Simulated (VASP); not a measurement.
Method: r2SCAN meta-GGA, VASP's PBE PAW potentials (set 64) (plane waves; VASP 6.6.1).

A VASP calculation is set up with these files.

### POSCAR
```
Sc4C3
1
   -3.6077160703     3.6077160703     3.6077160703
    3.6077160703    -3.6077160703     3.6077160703
    3.6077160703     3.6077160703    -3.6077160703
Sc C
8 6
Direct
  0.0988170303   0.5000000000   0.0000000000
  0.5000000000   1.0000000000   0.5988170303
  0.0000000000   0.0988170303   0.5000000000
  0.9011829697   0.9011829697   0.9011829697
  0.4011829697   0.4011829697   0.4011829697
  0.0000000000   0.5988170303   0.5000000000
  0.5000000000   0.0000000000   0.0988170303
  0.5988170303   0.5000000000   0.0000000000
  0.8750000000   0.2500000000   0.1250000000
  0.7500000000   0.3750000000   0.6250000000
  0.6250000000   0.7500000000   0.3750000000
  0.2500000000   0.1250000000   0.8750000000
  0.1250000000   0.8750000000   0.2500000000
  0.3750000000   0.6250000000   0.7500000000
```

KPOINTS:
```
Automatic mesh
0
Gamma
4 4 4
0 0 0
```

**INCAR**
```
! general
SYSTEM  = Sc4C3
PREC    = Accurate
ENCUT   = 520
LREAL   = Auto
LASPH   = .True.

! electronic loop
EDIFF   = 1E-6
NELM    = 100
ALGO    = Normal
LMAXMIX = 4
LMIXTAU = .True.

! smearing
ISMEAR  = 0
SIGMA   = 0.05

! functional
METAGGA = R2SCAN

! ions
IBRION  = 2
NSW     = 60
ISIF    = 3
EDIFFG  = -0.02

! output
LWAVE   = .False.
LCHARG  = .False.
```

POTCAR, in this order: Sc_sv C (PBE.64 set). Program: vasp_std.

The resulting files:

File OUTCAR:
```
 ion  position               nearest neighbor table
   1  0.099  0.500  0.000-  13 2.26  10 2.26   9 2.26   7 2.98   5 2.98   3 2.98   8 3.12   8 3.12
                             2 3.28   6 3.28   6 3.28   4 3.28   4 3.28   2 3.28
   2  0.500  0.000  0.599-  10 2.26  11 2.26  13 2.26   8 2.98   4 2.98   6 2.98   7 3.12   7 3.12
                             1 3.28   5 3.28   5 3.28   1 3.28   3 3.28   3 3.28
   3  0.000  0.099  0.500-  11 2.26  12 2.26  13 2.26   5 2.98   1 2.98   7 2.98   6 3.12   6 3.12
                             2 3.28   4 3.28   4 3.28   8 3.28   2 3.28   8 3.28
   4  0.901  0.901  0.901-   9 2.26  12 2.26  13 2.26   2 2.98   6 2.98   8 2.98   5 3.12   5 3.12
                             7 3.28   1 3.28   7 3.28   3 3.28   1 3.28   3 3.28
   5  0.401  0.401  0.401-  10 2.26  11 2.26  14 2.26   1 2.98   3 2.98   7 2.98   4 3.12   4 3.12
                             6 3.28   8 3.28   2 3.28   2 3.28   8 3.28   6 3.28
   6  0.000  0.599  0.500-  14 2.26  10 2.26   9 2.26   4 2.98   2 2.98   8 2.98   3 3.12   3 3.12
                             5 3.28   1 3.28   1 3.28   7 3.28   5 3.28   7 3.28
   7  0.500  0.000  0.099-   9 2.26  12 2.26  14 2.26   5 2.98   3 2.98   1 2.98   2 3.12   2 3.12
                             8 3.28   4 3.28   6 3.28   8 3.28   4 3.28   6 3.28
   8  0.599  0.500  0.000-  11 2.26  12 2.26  14 2.26   6 2.98   4 2.98   2 2.98   1 3.12   1 3.12
                             7 3.28   5 3.28   5 3.28   7 3.28   3 3.28   3 3.28
   9  0.875  0.250  0.125-   7 2.26   4 2.26   6 2.26   1 2.26
  10  0.750  0.375  0.625-   2 2.26   1 2.26   5 2.26   6 2.26
  11  0.625  0.750  0.375-   2 2.26   3 2.26   5 2.26   8 2.26
  12  0.250  0.125  0.875-   3 2.26   4 2.26   7 2.26   8 2.26
  13  0.125  0.875  0.250-   1 2.26   2 2.26   3 2.26   4 2.26
  14  0.375  0.625  0.750-   6 2.26   5 2.26   7 2.26   8 2.26
  LATTYP: Found a body centered cubic cell.
 ALAT       =     7.2154321406
...
```

File OSZICAR:
```
       N       E                     dE             d eps       ncg     rms          rms(c)
DAV:   1     0.229372810340E+04    0.22937E+04   -0.49114E+04  1072   0.188E+03
DAV:   2     0.120130847860E+03   -0.21736E+04   -0.21442E+04  1472   0.858E+02
DAV:   3    -0.181726232933E+03   -0.30186E+03   -0.28479E+03  1751   0.387E+02
DAV:   4    -0.211563605662E+03   -0.29837E+02   -0.29361E+02  1736   0.913E+01
DAV:   5    -0.212848625551E+03   -0.12850E+01   -0.12815E+01  1696   0.245E+01    0.382E+01
DAV:   6    -0.163241359332E+03    0.49607E+02   -0.20548E+02  1544   0.752E+01    0.121E+01
DAV:   7    -0.157099762745E+03    0.61416E+01   -0.14452E+01  1704   0.223E+01    0.668E+00
DAV:   8    -0.159201326717E+03   -0.21016E+01   -0.67365E+00  1424   0.105E+01    0.335E+00
DAV:   9    -0.159181422822E+03    0.19904E-01   -0.20464E+00  1680   0.732E+00    0.419E-01
DAV:  10    -0.159528320143E+03   -0.34690E+00   -0.57654E-01  1296   0.403E+00    0.293E-01
DAV:  11    -0.159565745936E+03   -0.37426E-01   -0.10356E-01  1400   0.184E+00    0.200E-01
DAV:  12    -0.159571251818E+03   -0.55059E-02   -0.68564E-03  1832   0.509E-01    0.167E-01
DAV:  13    -0.159571306673E+03   -0.54856E-04   -0.14452E-03  1456   0.233E-01    0.789E-02
DAV:  14    -0.159573391328E+03   -0.20847E-02   -0.59172E-03  1376   0.417E-01    0.448E-02
DAV:  15    -0.159574461655E+03   -0.10703E-02   -0.48564E-04  1624   0.154E-01    0.336E-02
DAV:  16    -0.159574454655E+03    0.69994E-05   -0.13853E-05  1256   0.280E-02    0.324E-02
DAV:  17    -0.159574441782E+03    0.12873E-04   -0.23831E-06   872   0.156E-02    0.321E-02
DAV:  18    -0.159574600500E+03   -0.15872E-03   -0.10018E-04  1256   0.449E-02    0.141E-02
DAV:  19    -0.159574645548E+03   -0.45048E-04   -0.81694E-05  1408   0.425E-02    0.189E-02
DAV:  20    -0.159574641060E+03    0.44879E-05   -0.53658E-06  1128   0.152E-02    0.162E-02
DAV:  21    -0.159574640667E+03    0.39300E-06   -0.29631E-05  1056   0.161E-02    0.664E-03
DAV:  22    -0.159574639312E+03    0.13551E-05   -0.20445E-06   888   0.124E-02    0.610E-03
DAV:  23    -0.159574639645E+03   -0.33317E-06   -0.38534E-07   728   0.552E-03
   1 F= -.15957464E+03 E0= -.15957464E+03  d E =-.159575E+03
```

### OUTCAR
```
------------------------ aborting loop because EDIFF is reached ----------------------------------------
  FORCE on cell =-STRESS in cart. coord.  units (eV):
  Direction    XX          YY          ZZ          XY          YZ          ZX
  --------------------------------------------------------------------------------------
  Total        0.0611488      0.0611488      0.0611488      0.0000000     -0.0000000      0.0000000
  in kB        0.5216049      0.5216049      0.5216049      0.0000000     -0.0000000      0.0000000
  external PRESSURE =       0.5216049 kB  Pullay stress =       0.0000000 kB
  volume of cell :      187.83
      direct lattice vectors                 reciprocal lattice vectors
    -3.607716070  3.607716070  3.607716070     0.000000000  0.138591838  0.138591838
     3.607716070 -3.607716070  3.607716070     0.138591838  0.000000000  0.138591838
     3.607716070  3.607716070 -3.607716070     0.138591838  0.138591838  0.000000000
 POSITION                                       TOTAL-FORCE (eV/Angst)
 -----------------------------------------------------------------------------------
      1.44735     -1.44735      2.16036         0.004792     -0.004792     -0.004792
      0.35650      3.96422     -0.35650        -0.004792     -0.004792      0.004792
      2.16036      1.44735     -1.44735        -0.004792      0.004792     -0.004792
      3.25121      3.25121      3.25121         0.004792      0.004792      0.004792
      1.44735      1.44735      1.44735         0.004792      0.004792      0.004792
      3.96422     -0.35650      0.35650        -0.004792      0.004792     -0.004792
     -1.44735      2.16036      1.44735        -0.004792     -0.004792      0.004792
     -0.35650      0.35650      3.96422         0.004792     -0.004792     -0.004792
     -1.80386      2.70579      3.60772         0.000000      0.000000     -0.000000
      0.90193      3.60772      1.80386        -0.000000     -0.000000     -0.000000
      1.80386      0.90193      3.60772         0.000000      0.000000     -0.000000
      2.70579      3.60772     -1.80386        -0.000000     -0.000000     -0.000000
      3.60772     -1.80386      2.70579        -0.000000      0.000000     -0.000000
      3.60772      1.80386      0.90193        -0.000000     -0.000000     -0.000000
 -----------------------------------------------------------------------------------
    total drift:                                0.000000      0.000000      0.000000
  FREE ENERGIE OF THE ION-ELECTRON SYSTEM (eV)
  ---------------------------------------------------
  free  energy   TOTEN  =      -159.5746396449 eV

  energy  without entropy=     -159.5746396449  energy(sigma->0) =     -159.57463964

 reached required accuracy - stopping structural energy minimisation
```
(Selected blocks of OUTCAR.)

The structure comes from a computed database's Sc4C3 entry (I-43d); how it stands against other phases isn't given here. It was relaxed first. The start is the result of an earlier pass.
